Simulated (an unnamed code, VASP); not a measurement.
# SnCl2: VASP beside the unnamed code, part 2 of 2

Wanted: the spread between two codes on one cell, functional and k mesh. Of the first pair: The structure shown is the start of the unnamed-code relaxation below; VASP solves that cell, so the two are compared at the walk's first step.

VASP 6.6.1 and the unnamed code.

So far. Step 3 (VASP: single point, PBE, start cell, pair 1): The run ends at a pressure of 1.91 GPa, with forces up to 1.4 eV/Å. Step 6 (VASP: single point, PBE, relaxed cell, pair 2): The run ends at a pressure of -0.02 GPa, with forces up to 0.0058 eV/Å.

**8. The unnamed code: relaxation, PBE**

Level of this step: the unnamed code beside VASP: Kohn-Sham DFT, plane waves, PBE (unnamed code).

The two programs are compared at the cell with which this relaxation starts, whose forces are those of its first step. This pair takes another cell of the material, with 9 atoms against 3 for the pair before.

The structure compared here is the start of the unnamed-code relaxation; VASP solves that cell, so the two are compared at the walk's first step.

File input.yaml:

```yaml
crystal:
  lattice:
    - [6.4450697556, 3.7210627584, 0.0]
    - [-1.0e-10, 7.4421255167, 0.0]
    - [0.0, 0.0, 29.2]
  atoms:
    - { symbol: Sn, position: [2.355e-07, 0.9999997645, 0.3425580647] }
    - { symbol: Sn, position: [0.3333333333, 0.3333333333, 0.3424657567] }
    - { symbol: Sn, position: [0.6666664312, 0.6666669021, 0.3423734421] }
    - { symbol: Cl, position: [-0.0248260791, 0.3829823384, 0.3934003699] }
    - { symbol: Cl, position: [0.3829823385, 0.6418432891, 0.3934004155] }
    - { symbol: Cl, position: [0.6418401385, 0.9751761735, 0.3934003927] }
    - { symbol: Cl, position: [0.2836843281, 1.0248233775, 0.2915310913] }
    - { symbol: Cl, position: [0.6914900442, 0.2836843281, 0.2915311369] }
    - { symbol: Cl, position: [1.0248238265, 0.6914931949, 0.2915311141] }
  periodic: [true, true, false]
kpoints:
  mp_grid: { grid: [6, 6, 1] }
hamiltonian:
  xc: pbe
scf:
  occupations: { method: fixed }
output:
  forces: true
  stress: true
  eigenvalues: true
  write_density: true
  write_potential: true
  elf: true
  volumetric_format: npy
relax:
  adjacent_minimum: "off"
  f_tol: 0.002
  max_steps: 120
  cell: { stress_2d_tol: 0.005 }
```

Command:

```
> dft run input.yaml --threads 8 --pin off --max-ram 14336MiB --backend cpu --events-out ev --progress --plain --runs-dir out
```

Numbers of over 12 decimals in the logs are rounded to 6 here.

The program printed:

```text
[...]
Crystal: 9 atoms, lattice volume = 1400.579 Å³
Basis set: ecut = 420 eV, 27397 PW (Γ), exchange–correlation on 100×100×400 points (8 copies of the dense FFT grid, shifted against one another)
Bands: 51, of which v1, the nominal top of the filled ones, is band 42 counted from 1 (41 counted from 0)
Symmetry: 6 space group operations
[...]
- { symbol: Sn, position: [0.333333, 0.333333, 0.342466] }
    - { symbol: Sn, position: [0.666667, 0.666667, 0.336340] }
    - { symbol: Cl, position: [-0.032071, 0.410055, 0.390720] }
    - { symbol: Cl, position: [0.410055, 0.622015, 0.390720] }
    - { symbol: Cl, position: [0.622015, 0.967929, 0.390720] }
    - { symbol: Cl, position: [0.256611, 1.044651, 0.294211] }
    - { symbol: Cl, position: [0.698737, 0.256611, 0.294211] }
    - { symbol: Cl, position: [1.044651, 0.698737, 0.294211] }
[key lines of the parts left out:]
SCF converged after 7 iterations
Free energy (F): -24558.637028 eV
Fermi energy:    -6.825904 eV
P = ½ c Tr σ = 0.0042 N/m
```

It took 44 s on 8 threads of Arm Neoverse V2, shared host.

**9. VASP: single point, PBE, start cell, pair 3**

The same cell, functional and mesh now go to VASP, with its own data sets.

File INCAR:

```
SYSTEM = SnCl2
PREC = Accurate
ENCUT = 400
EDIFF = 1E-06
NELM = 120
ISMEAR = 0
SIGMA = 0.01
LREAL = .FALSE.
ALGO = Normal
GGA = PE
NBANDS = 52
LORBIT = 11
LWAVE = .FALSE.
LCHARG = .FALSE.
ISIF = 2
LDIPOL = .TRUE.
IDIPOL = 3
DIPOL = 0.5 0.5 0.342
LVHAR = .TRUE.
LASPH = .TRUE.
GGA_COMPAT = .FALSE.
EFERMI = MIDGAP
NELMDL = -8
KPAR = 2
```

File POSCAR:

```
SnCl2
1.0
    6.4450700000      3.7210630000      0.0000000000
    0.0000000000      7.4421260000      0.0000000000
    0.0000000000      0.0000000000     29.2000000000
Sn Cl
3 6
Direct
    0.0000000000      0.0000000000      0.3425580479
    0.3333333851      0.3333333075      0.3424657534
    0.6666666149      0.6666666925      0.3423734589
    0.9751748235      0.3829827721      0.3934003767
    0.3829828070      0.6418423777      0.3934003767
    0.6418423694      0.9751747158      0.3934003767
    0.2836838079      0.0248241804      0.2915311301
    0.6914917914      0.2836839205      0.2915311301
    0.0248242455      0.6914918423      0.2915311301
```

File KPOINTS:

```
Automatic mesh
0
Gamma
6 6 1
0 0 0
```

Potentials, in the order of the species: Sn_d and Cl (PBE family, release 64).

Command:

```
> mpirun -np 2 vasp_std
```

The program printed:

```text
[banner, memory and clock lines left out]
running    2 mpi-ranks, on    1 nodes
[...]
LDA part: xc-table for (Slater+PW92), standard interpolation
 POSCAR, INCAR and KPOINTS ok, starting setup
[...]
entering main loop
       N       E                     dE             d eps       ncg     rms          rms(c)
DAV:   1     0.695409386400E+03    0.69541E+03   -0.28382E+04  1016   0.971E+02
DAV:   2     0.116423138944E+03   -0.57899E+03   -0.56838E+03  1188   0.242E+02
DAV:   3    -0.247998388899E+02   -0.14122E+03   -0.13981E+03   988   0.121E+02
DAV:   4    -0.328447404519E+02   -0.80449E+01   -0.79662E+01  1000   0.387E+01
[...]
DAV:  22    -0.314186197725E+02   -0.50972E-05   -0.33033E-07   632   0.175E-03    0.420E-04
DAV:  23    -0.314186216099E+02   -0.18374E-05   -0.14874E-07   604   0.116E-03    0.322E-04
DAV:  24    -0.314186224669E+02   -0.85703E-06   -0.42798E-08   556   0.851E-04
   1 F= -.31418622E+02 E0= -.31418622E+02  d E =0.000000E+00
```

Parts of OUTCAR (step 9):

```text
  Total        1.0398750      1.0398751      0.4823952     -0.0000000      0.0000000      0.0000000
  in kB        1.1895542      1.1895543      0.5518310     -0.0000000      0.0000000      0.0000000
  external PRESSURE =       0.9769798 kB  Pullay stress =       0.0000000 kB

 POSITION                                       TOTAL-FORCE (eV/Angst)
 -----------------------------------------------------------------------------------
      0.00000      0.00000     10.00269         0.000000     -0.000000      0.251807
      2.14836      3.72106     10.00000         0.000000     -0.000000     -0.000000
      4.29671      7.44213      9.99730        -0.000000     -0.000000     -0.251807
      6.28507      6.47889     11.48729         0.119684      0.084417      0.068166
      2.46835      6.20177     11.48729         0.013265     -0.145858      0.068166
      4.13672      9.64571     11.48729        -0.132949      0.061441      0.068166
      1.82836      1.24035      8.51271        -0.013265      0.145858     -0.068166
      4.45671      4.68430      8.51271        -0.119684     -0.084417     -0.068166
      0.15999      5.23854      8.51271         0.132949     -0.061441     -0.068166
 -----------------------------------------------------------------------------------
    total drift:                                0.000939      0.001885     -0.000444

  FREE ENERGIE OF THE ION-ELECTRON SYSTEM (eV)
  ---------------------------------------------------
  free  energy   TOTEN  =       -31.4186224669 eV

  energy  without entropy=      -31.4186224669  energy(sigma->0) =      -31.41862247

[... 3 further parts left out ...]
[key lines of the parts left out:]
E-fermi :  -3.8551
```

The run ends at a pressure of 0.10 GPa, with forces up to 0.25 eV/Å.

**10. Comparison**

What differs besides the data sets and the points named for the pairs above, as far as they apply: fixed occupations in the unnamed code, narrow Gaussian smearing in VASP; the cutoff is 420 eV in the unnamed code and 400 eV in VASP. Total energies have different zeros and are not compared.

Forces (eV/Å; atoms numbered as in POSCAR):

```csv
atom,"unnamed code x, y, z","VASP x, y, z"
Sn1,"0.000, 0.000, 0.243","0.000, 0.000, 0.252"
Sn2,"0.000, 0.000, 0.000","0.000, 0.000, 0.000"
Sn3,"0.000, 0.000, -0.243","0.000, 0.000, -0.252"
Cl4,"0.117, 0.086, 0.063","0.120, 0.084, 0.068"
Cl5,"0.016, -0.144, 0.063","0.013, -0.146, 0.068"
Cl6,"-0.133, 0.058, 0.063","-0.133, 0.061, 0.068"
Cl7,"-0.016, 0.144, -0.063","-0.013, 0.146, -0.068"
Cl8,"-0.117, -0.086, -0.063","-0.120, -0.084, -0.068"
Cl9,"0.133, -0.058, -0.063","0.133, -0.061, -0.068"
```

The forces differ by 3.8 meV/Å r.m.s., which is 3.7 % of the r.m.s. force of 0.102 eV/Å (both taken over all components). Where the cell holds vacuum, a pressure given here is an average over it and none of the material.

**11. Outcome**

| Item | Value |
| --- | --- |
| r.m.s. force difference (single point, PBE, start cell, pair 1) | 0.35 % of the r.m.s. force |
| difference in gap on the k mesh (single point, PBE, relaxed cell, pair 2) | -4.6e-4 eV |
| r.m.s. force difference (single point, PBE, start cell, pair 3) | 3.8 meV/Å |

In words: The r.m.s. force difference is 3.8 meV/Å (single point, PBE, start cell, pair 3), within the 12 meV/Å picked in this series as the mark of a large difference. 5 further pairs of this series are not shown here. How closely two codes agree says nothing of how well the functional describes the real material.

[Lines on the potential files, build, host, timing and source positions are cut from VASP's logs without a mark.]

[Logs are printed without paths, hosts, clocks, repeated set-up lines and the standing remarks that a program may print on its own settings, such as how far it seeks lower states.]

[Hosts, paths, dates, database ids (printed as entryN), source tags and the programs' standing remarks are cut or masked in the printed files.]

[VASP runs that did not converge can be left out without a line of their own.]
